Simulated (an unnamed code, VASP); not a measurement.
# HfTe2 in two plane-wave programs

Wanted: the spread between two codes on one cell, functional and k mesh. The cell is taken from a series of runs on this material, whose earlier steps may have relaxed, scaled, displaced or heated it; both programs get it as it stands.

Main program and level: unnamed code; plane waves, with VASP 6.6.1 beside it; LDA.

## 1. The starting structure

The cell holds 3 atoms: 1 Hf and 2 Te. Its edges and angles: a = 3.840 Å, b = 3.840 Å, c = 31.000 Å, α = 90.0°, β = 90.0°, γ = 120.0°. Vacuum lies along c.

## 2. VASP: zone-centre phonons, LDA

Second derivatives magnify differences that forces hide, and they need a tight electronic threshold.

Lines of VASP's logs that name or quote its potential files are left out.

File INCAR:

```
SYSTEM = HfTe2
PREC = Accurate
ENCUT = 500
EDIFF = 1E-08
NELM = 120
ISMEAR = 0
SIGMA = 0.02
LREAL = .FALSE.
ALGO = Normal
GGA = PW92
NBANDS = 17
LASPH = .TRUE.
LORBIT = 11
LWAVE = .FALSE.
LCHARG = .FALSE.
ISIF = 2
IBRION = 8
GGA_COMPAT = .FALSE.
EFERMI = MIDGAP
NELMDL = -8
KPAR = 2
```

File POSCAR:

```
HfTe2
1.0
    3.8399401000      0.0000000000      0.0000000000
   -1.9199700500      3.3254856756      0.0000000000
    0.0000000000      0.0000000000     31.0000000000
Hf Te
1 2
Direct
    0.3333333333      0.6666666667      0.3225806452
    0.6666666666      0.3333333334      0.3812746466
    0.6666666666      0.3333333334      0.2638866437
```

File KPOINTS:

```
Automatic mesh
0
Gamma
12 12 1
0 0 0
```

PAW data sets: Hf_pv and Te (LDA family, release 64).

The run is started by

```console
mpirun -np 2 vasp_std
```

Numbers of over 12 decimals in the logs are rounded to 6 here.

What it wrote:

```text
[banner, memory and clock lines left out]
running    2 mpi-ranks, on    1 nodes
 distrk:  each k-point on    1 cores,    2 groups
 distr:  one band on    1 cores,    1 groups

 POSCAR found type information on POSCAR HfTe
 POSCAR found :  2 types and       3 ions
|                                                                             |
|               ----> ADVICE to this user running VASP <----                  |
|                                                                             |
|     You enforced a specific xc type in the INCAR file but a different       |
|     [... a line on the potential file left out ...]
|     I HOPE YOU KNOW WHAT YOU ARE DOING!                                     |
|                                                                             |

 LDA part: xc-table for (Slater(with rela. corr.)+PW92), standard interpolation
 POSCAR, INCAR and KPOINTS ok, starting setup
 FFT: planning ... GRIDC
 FFT: planning ... GRID_SOFT
 FFT: planning ... GRID
 WAVECAR not read
 entering main loop
       N       E                     dE             d eps       ncg     rms          rms(c)
DAV:   1     0.957235017899E+02    0.95724E+02   -0.85348E+03   806   0.864E+02
DAV:   2    -0.111991795200E+02   -0.10692E+03   -0.10499E+03   900   0.151E+02
DAV:   3    -0.208538412754E+02   -0.96547E+01   -0.96162E+01   972   0.448E+01
DAV:   4    -0.210945018983E+02   -0.24066E+00   -0.24041E+00  1027   0.786E+00
DAV:   5    -0.210979528107E+02   -0.34509E-02   -0.34495E-02  1017   0.974E-01
DAV:   6    -0.210980265189E+02   -0.73708E-04   -0.73700E-04  1050   0.107E-01
DAV:   7    -0.210980279599E+02   -0.14409E-05   -0.14408E-05  1034   0.163E-02
DAV:   8    -0.210980279939E+02   -0.34016E-07   -0.33933E-07  1025   0.199E-03    0.429E+01
DAV:   9    -0.202331777415E+02    0.86485E+00   -0.30948E+00   711   0.734E+00    0.308E+01
DAV:  10    -0.202157951560E+02    0.17383E-01   -0.18022E+00   797   0.643E+00    0.117E+01
DAV:  11    -0.201066852821E+02    0.10911E+00   -0.46813E-01   774   0.301E+00    0.798E-01
DAV:  12    -0.201059649066E+02    0.72038E-03   -0.35893E-02   848   0.895E-01    0.109E+00
DAV:  13    -0.201058909680E+02    0.73939E-04   -0.59132E-03   766   0.381E-01    0.333E-01
DAV:  14    -0.201059014495E+02   -0.10482E-04   -0.98466E-04   747   0.160E-01    0.319E-01
[...]
DAV:  26    -0.201067228527E+02   -0.15772E-05   -0.54273E-08   735   0.810E-04    0.737E-04
DAV:  27    -0.201067239623E+02   -0.11096E-05   -0.11814E-08   657   0.353E-04    0.462E-04
DAV:  28    -0.201067250419E+02   -0.10796E-05   -0.18660E-08   613   0.343E-04    0.346E-04
DAV:  29    -0.201067252310E+02   -0.18913E-06   -0.22465E-10   687   0.126E-04    0.381E-04
DAV:  30    -0.201067254198E+02   -0.18878E-06   -0.85170E-10   637   0.117E-04    0.109E-04
DAV:  31    -0.201067254779E+02   -0.58044E-07    0.21650E-10   628   0.618E-05    0.234E-05
DAV:  32    -0.201067254895E+02   -0.11676E-07    0.67058E-10   510   0.252E-05    0.346E-05
DAV:  33    -0.201067254942E+02   -0.47107E-08    0.71405E-10   432   0.169E-05
   1 F= -.20106725E+02 E0= -.20106725E+02  d E =-.331734E-16
 Linear response reoptimize wavefunctions to high precision
DAV:   1    -0.201067254955E+02   -0.13029E-08    0.71973E-10   530   0.802E-06
DAV:   2    -0.201067254956E+02   -0.66393E-10    0.74216E-10   348   0.333E-06
 Linear response DOF=           4
 Linear response progress:
  Degree of freedom:   1/  4
       N       E                     dE             d eps       ncg     rms          rms(c)
RMM:   1    -0.211377909215E+00   -0.21138E+00    0.47994E+00  2711   0.129E+01
RMM:   2    -0.220122157386E+00   -0.87442E-02   -0.39241E-02  3832   0.122E+00    0.598E-01
RMM:   3    -0.219903577682E+00    0.21858E-03   -0.23326E-03  5304   0.219E-01    0.279E-01
RMM:   4    -0.219638000067E+00    0.26558E-03   -0.23147E-04  5500   0.651E-02    0.174E-01
RMM:   5    -0.219430806918E+00    0.20719E-03   -0.36201E-05  5494   0.312E-02    0.219E-02
RMM:   6    -0.219408062918E+00    0.22744E-04   -0.92815E-06  5742   0.955E-03    0.480E-03
RMM:   7    -0.219406824206E+00    0.12387E-05   -0.52990E-06  5716   0.314E-03    0.322E-03
RMM:   8    -0.219405747794E+00    0.10764E-05   -0.67648E-07  5894   0.120E-03    0.156E-03
RMM:   9    -0.219404788306E+00    0.95949E-06   -0.46409E-07  5961   0.554E-04    0.684E-05
RMM:  10    -0.219404584398E+00    0.20391E-06   -0.50991E-07  5866   0.255E-04    0.911E-05
RMM:  11    -0.219404448359E+00    0.13604E-06   -0.31181E-07  6109   0.131E-04    0.687E-05
RMM:  12    -0.219404308263E+00    0.14010E-06    0.88192E-08  6151   0.758E-05    0.106E-05
RMM:  13    -0.219404316180E+00   -0.79169E-08   -0.20129E-07  6024   0.441E-05    0.104E-05
RMM:  14    -0.219404347366E+00   -0.31186E-07   -0.23515E-08  5576   0.312E-05    0.504E-05
RMM:  15    -0.219404301290E+00    0.46076E-07   -0.13448E-07  5587   0.218E-05    0.126E-05
RMM:  16    -0.219404288878E+00    0.12412E-07   -0.75372E-08  5413   0.119E-05    0.114E-05
RMM:  17    -0.219404284870E+00    0.40077E-08   -0.43294E-08  3311   0.708E-06    0.125E-05
 first order change of Fermi-energy  -0.11666E+01
 force on displaced ion       1 direction 1 :  -6.333  -0.001   0.000
 Linear response progress:
  Degree of freedom:   2/  4
       N       E                     dE             d eps       ncg     rms          rms(c)
RMM:   1    -0.254855734026E+00   -0.25486E+00    0.54934E+00   748   0.133E+01
RMM:   2    -0.264691793507E+00   -0.98361E-02   -0.44978E-02   978   0.125E+00    0.595E-01
RMM:   3    -0.263767041648E+00    0.92475E-03   -0.35313E-03  1301   0.264E-01    0.219E-01
RMM:   4    -0.263404133725E+00    0.36291E-03   -0.43531E-04  1380   0.872E-02    0.171E-01
RMM:   5    -0.263175209480E+00    0.22892E-03   -0.53143E-05  1386   0.445E-02    0.902E-02
RMM:   6    -0.263071435140E+00    0.10377E-03   -0.49912E-05  1281   0.292E-02    0.768E-03
RMM:   7    -0.263076342104E+00   -0.49070E-05    0.74567E-06  1418   0.952E-03    0.878E-03
RMM:   8    -0.263083200785E+00   -0.68587E-05    0.24549E-05  1413   0.438E-03    0.677E-03
RMM:   9    -0.263089112430E+00   -0.59116E-05    0.18225E-05  1405   0.322E-03    0.152E-03
RMM:  10    -0.263087931524E+00    0.11809E-05    0.10723E-05  1354   0.182E-03    0.141E-03
RMM:  11    -0.263087673212E+00    0.25831E-06    0.99057E-06  1379   0.102E-03    0.486E-04
RMM:  12    -0.263086952645E+00    0.72057E-06    0.67113E-06  1267   0.754E-04    0.113E-03
RMM:  13    -0.263087114443E+00   -0.16180E-06    0.47235E-06  1458   0.386E-04    0.356E-04
RMM:  14    -0.263086881582E+00    0.23286E-06    0.26190E-06  1296   0.287E-04    0.321E-04
RMM:  15    -0.263086752069E+00    0.12951E-06    0.15704E-06  1373   0.195E-04    0.234E-04
RMM:  16    -0.263086726212E+00    0.25857E-07    0.11473E-06  1490   0.985E-05    0.267E-05
RMM:  17    -0.263086685232E+00    0.40980E-07    0.68646E-07  1308   0.796E-05    0.331E-05
RMM:  18    -0.263086649329E+00    0.35903E-07    0.38314E-07  1331   0.592E-05    0.897E-05
RMM:  19    -0.263086652177E+00   -0.28476E-08    0.24101E-07  1335   0.295E-05    0.154E-05
RMM:  20    -0.263086650342E+00    0.18351E-08    0.17860E-07  1267   0.256E-05    0.457E-05
RMM:  21    -0.263086648051E+00    0.22910E-08    0.11560E-07  1244   0.165E-05    0.214E-05
RMM:  22    -0.263086645485E+00    0.25656E-08    0.76447E-08  1273   0.102E-05    0.788E-06
 first order change of Fermi-energy   0.14504E-03
 force on displaced ion       1 direction 3 :  -0.000   0.000 -12.328
 Linear response progress:
  Degree of freedom:   3/  4
       N       E                     dE             d eps       ncg     rms          rms(c)
RMM:   1    -0.433635751138E-01   -0.43364E-01    0.41792E-02  6156   0.102E+00
RMM:   2    -0.442272365120E-01   -0.86366E-03   -0.20460E-03  4599   0.239E-01    0.268E-01
RMM:   3    -0.443173026027E-01   -0.90066E-04   -0.26636E-04  4362   0.872E-02    0.165E-01
RMM:   4    -0.445297615300E-01   -0.21246E-03   -0.10150E-04  4241   0.526E-02    0.836E-03
RMM:   5    -0.445156807848E-01    0.14081E-04   -0.58764E-06  4672   0.136E-02    0.515E-03
RMM:   6    -0.445042045280E-01    0.11476E-04   -0.10085E-06  4591   0.489E-03    0.296E-03
RMM:   7    -0.445020370861E-01    0.21674E-05   -0.10648E-07  4845   0.141E-03    0.145E-03
RMM:   8    -0.445017572667E-01    0.27982E-06   -0.22331E-10  4980   0.424E-04    0.466E-04
RMM:   9    -0.445020096842E-01   -0.25242E-06   -0.81947E-09  4866   0.146E-04    0.128E-04
RMM:  10    -0.445020543317E-01   -0.44647E-07    0.12212E-09  4997   0.447E-05    0.245E-05
RMM:  11    -0.445020276216E-01    0.26710E-07    0.23681E-10  4756   0.141E-05    0.202E-05
RMM:  12    -0.445020045705E-01    0.23051E-07   -0.34499E-09  4572   0.820E-06    0.316E-06
RMM:  13    -0.445020070558E-01   -0.24853E-08    0.41419E-10  4755   0.334E-06    0.260E-06
 first order change of Fermi-energy   0.58323E+00
 force on displaced ion       2 direction 1 :  -2.335   0.001   0.002
 Linear response progress:
  Degree of freedom:   4/  4
       N       E                     dE             d eps       ncg     rms          rms(c)
RMM:   1    -0.809305746360E-01   -0.80931E-01    0.62649E-02  1543   0.108E+00
RMM:   2    -0.808229989186E-01    0.10758E-03   -0.25209E-03  1222   0.258E-01    0.438E-01
RMM:   3    -0.806091089698E-01    0.21389E-03   -0.52283E-04  1102   0.106E-01    0.244E-01
RMM:   4    -0.805607635122E-01    0.48345E-04   -0.14209E-04  1061   0.534E-02    0.770E-02
RMM:   5    -0.805497604743E-01    0.11003E-04   -0.29115E-05  1106   0.245E-02    0.144E-02
RMM:   6    -0.805417736398E-01    0.79868E-05   -0.17053E-06  1136   0.749E-03    0.850E-03
RMM:   7    -0.805378287498E-01    0.39449E-05   -0.48279E-07  1153   0.380E-03    0.283E-03
RMM:   8    -0.805391497704E-01   -0.13210E-05   -0.71455E-08  1127   0.126E-03    0.220E-03
RMM:   9    -0.805408516741E-01   -0.17019E-05   -0.30744E-08  1174   0.836E-04    0.732E-04
RMM:  10    -0.805415636603E-01   -0.71199E-06   -0.19963E-08  1116   0.420E-04    0.228E-04
RMM:  11    -0.805421318044E-01   -0.56814E-06   -0.12676E-08  1161   0.264E-04    0.114E-04
RMM:  12    -0.805433519822E-01   -0.12202E-05   -0.59659E-08  1203   0.496E-04    0.302E-04
RMM:  13    -0.805433770190E-01   -0.25037E-07   -0.13994E-09  1248   0.102E-04    0.128E-04
RMM:  14    -0.805436064270E-01   -0.22941E-06   -0.95286E-09  1200   0.130E-04    0.959E-05
RMM:  15    -0.805437151067E-01   -0.10868E-06   -0.11404E-08  1229   0.126E-04    0.803E-05
RMM:  16    -0.805437155416E-01   -0.43485E-09    0.62458E-10  1218   0.423E-05    0.191E-05
 first order change of Fermi-energy   0.99698E+00
 force on displaced ion       2 direction 3 :   0.000   0.000  -9.102
 Linear response finished
```

From OUTCAR (step 2):

```text
ion  position               nearest neighbor table
   1  0.333  0.667  0.323-   2 2.87   2 2.87   2 2.87   3 2.87   3 2.87   3 2.87
   2  0.667  0.333  0.381-   1 2.87   1 2.87   1 2.87   3 3.64
   3  0.667  0.333  0.264-   1 2.87   1 2.87   1 2.87   2 3.64

  LATTYP: Found a hexagonal cell.
 ALAT       =     3.8399401000
 C/A-ratio  =     8.0730425977

 Subroutine GETGRP returns: Found 12 space group operations
 (whereof  6 operations were pure point group operations)

The static configuration has the point symmetry C_3v.
 The point group associated with its full space group is D_3h.

 Found     19 irreducible k-points:

   k-points           NKPTS =     19   k-points in BZ     NKDIM =     19   number of bands    NBANDS=     17

   dimension x,y,z NGX =    28 NGY =   28 NGZ =  240
   dimension x,y,z NGXF=    56 NGYF=   56 NGZF=  480

   ENCUT  =  500.0 eV  36.75 Ry    6.06 a.u.   7.00  7.00 56.52*2*pi/ulx,y,z

   NELECT =      22.0000    total number of electrons

 k-points in reciprocal lattice and weights: Automatic mesh
   0.00000000  0.00000000  0.00000000       0.007
   0.08333333  0.00000000  0.00000000       0.042
   0.16666667  0.00000000  0.00000000       0.042
   0.25000000  0.00000000  0.00000000       0.042
   0.33333333  0.00000000  0.00000000       0.042
   0.41666667  0.00000000  0.00000000       0.042
   0.50000000  0.00000000  0.00000000       0.021
   0.08333333  0.08333333  0.00000000       0.042
   0.16666667  0.08333333  0.00000000       0.083
[...]
0.33333333  0.25000000  0.00000000       0.083
   0.33333333  0.33333333  0.00000000       0.014

 average (electrostatic) potential at core
       1 -46.1111       2 -97.4136       3 -97.4136

  Total       -0.6904435     -0.6904435      0.0451573      0.0000000      0.0000000     -0.0000000
  in kB       -2.7944576     -2.7944576      0.1827667      0.0000000      0.0000000     -0.0000000
  external PRESSURE =      -1.8020495 kB  Pullay stress =       0.0000000 kB

  energy-cutoff  :      500.00
  volume of cell :      395.86
      direct lattice vectors                 reciprocal lattice vectors
     3.839940100  0.000000000  0.000000000     0.260420729  0.150353978  0.000000000
    -1.919970050  3.325485676  0.000000000     0.000000000  0.300707956  0.000000000
     0.000000000  0.000000000 31.000000000     0.000000000  0.000000000  0.032258065

 POSITION                                       TOTAL-FORCE (eV/Angst)
 -----------------------------------------------------------------------------------
     -0.00000      2.21699     10.00000         0.000000      0.000000      0.000000
      1.91997      1.10850     11.81951        -0.000000      0.000000      0.013984
      1.91997      1.10850      8.18049        -0.000000      0.000000     -0.013984
 -----------------------------------------------------------------------------------
    total drift:                                0.000001     -0.000000     -0.000008

 Eigenvectors and eigenvalues of the dynamical matrix
 ----------------------------------------------------

   1 f  =    5.355280 THz    33.648219 2PiTHz  178.632927 cm-1    22.147650 meV
             X         Y         Z           dx          dy          dz
     -0.000000  2.216990 10.000000     0.000000    0.000000   -0.767193
      1.919970  1.108495 11.819514    -0.000000   -0.000000    0.453550
      1.919970  1.108495  8.180486    -0.000000   -0.000000    0.453550

   2 f  =    4.802934 THz    30.177726 2PiTHz  160.208641 cm-1    19.863331 meV
             X         Y         Z           dx          dy          dz
     -0.000000  2.216990 10.000000     0.000000    0.000000   -0.000000
      1.919970  1.108495 11.819514    -0.000000   -0.000000    0.707107
      1.919970  1.108495  8.180486    -0.000000    0.000000   -0.707107

   3 f  =    3.838221 THz    24.116256 2PiTHz  128.029284 cm-1    15.873601 meV
             X         Y         Z           dx          dy          dz
     -0.000000  2.216990 10.000000    -0.767242   -0.000050   -0.000000
      1.919970  1.108495 11.819514     0.453508    0.000030   -0.000000
      1.919970  1.108495  8.180486     0.453508    0.000030   -0.000000

   4 f  =    3.838221 THz    24.116256 2PiTHz  128.029284 cm-1    15.873601 meV
             X         Y         Z           dx          dy          dz
     -0.000000  2.216990 10.000000    -0.000050    0.767242   -0.000000
      1.919970  1.108495 11.819514     0.000030   -0.453508   -0.000000
      1.919970  1.108495  8.180486     0.000030   -0.453508   -0.000000

   5 f  =    1.698547 THz    10.672284 2PiTHz   56.657421 cm-1     7.024622 meV
             X         Y         Z           dx          dy          dz
     -0.000000  2.216990 10.000000     0.000000   -0.000000   -0.000000
      1.919970  1.108495 11.819514    -0.707107   -0.000003   -0.000000
      1.919970  1.108495  8.180486     0.707107    0.000003   -0.000000

   6 f  =    1.698547 THz    10.672284 2PiTHz   56.657421 cm-1     7.024622 meV
             X         Y         Z           dx          dy          dz
     -0.000000  2.216990 10.000000    -0.000000    0.000000    0.000000
      1.919970  1.108495 11.819514     0.000003   -0.707107    0.000000
      1.919970  1.108495  8.180486    -0.000003    0.707107    0.000000

   7 f/i=    0.000794 THz     0.004988 2PiTHz    0.026482 cm-1     0.003283 meV
             X         Y         Z           dx          dy          dz
     -0.000000  2.216990 10.000000     0.000000   -0.000000   -0.641417
      1.919970  1.108495 11.819514     0.000000   -0.000000   -0.542487
      1.919970  1.108495  8.180486     0.000000   -0.000000   -0.542487

   8 f/i=    0.000866 THz     0.005440 2PiTHz    0.028882 cm-1     0.003581 meV
             X         Y         Z           dx          dy          dz
     -0.000000  2.216990 10.000000     0.412429    0.491164   -0.000000
      1.919970  1.108495 11.819514     0.348872    0.415474   -0.000000
      1.919970  1.108495  8.180486     0.348872    0.415474   -0.000000

   9 f/i=    0.000866 THz     0.005440 2PiTHz    0.028882 cm-1     0.003581 meV
             X         Y         Z           dx          dy          dz
     -0.000000  2.216990 10.000000    -0.491164    0.412429   -0.000000
      1.919970  1.108495 11.819514    -0.415474    0.348872   -0.000000
      1.919970  1.108495  8.180486    -0.415474    0.348872   -0.000000

 ELASTIC MODULI CONTR FROM IONIC RELAXATION (kBar)
 Direction    XX          YY          ZZ          XY          YZ          ZX
 --------------------------------------------------------------------------------
 XX         -45.0235    -12.4488    -96.2425     -0.0000      0.0000      0.0000
 YY         -12.4488    -45.0235    -96.2425      0.0000     -0.0000      0.0000
 ZZ         -96.2425    -96.2425   -322.3331      0.0000     -0.0000      0.0000
 XY          -0.0000      0.0000      0.0000    -16.2874     -0.0000      0.0000
 YZ          -0.0000     -0.0000     -0.0000     -0.0000    -33.7733     -0.0000
 ZX           0.0000      0.0000      0.0000      0.0000     -0.0000    -27.1119
 --------------------------------------------------------------------------------
```

Harder data sets than Hf_pv exist (the GW ones), and pressures, volumes and forces can shift noticeably with them.

[end of part 1 of 2]

[Lines on the potential files, build, host, timing and source positions are cut from VASP's logs without a mark.]

[Logs are printed without paths, hosts, clocks, repeated set-up lines and the standing remarks that a program may print on its own settings, such as how far it seeks lower states.]

[Hosts, paths, dates, database ids (printed as entryN), source tags and the programs' standing remarks are cut or masked in the printed files.]

[VASP runs that did not converge can be left out without a line of their own.]
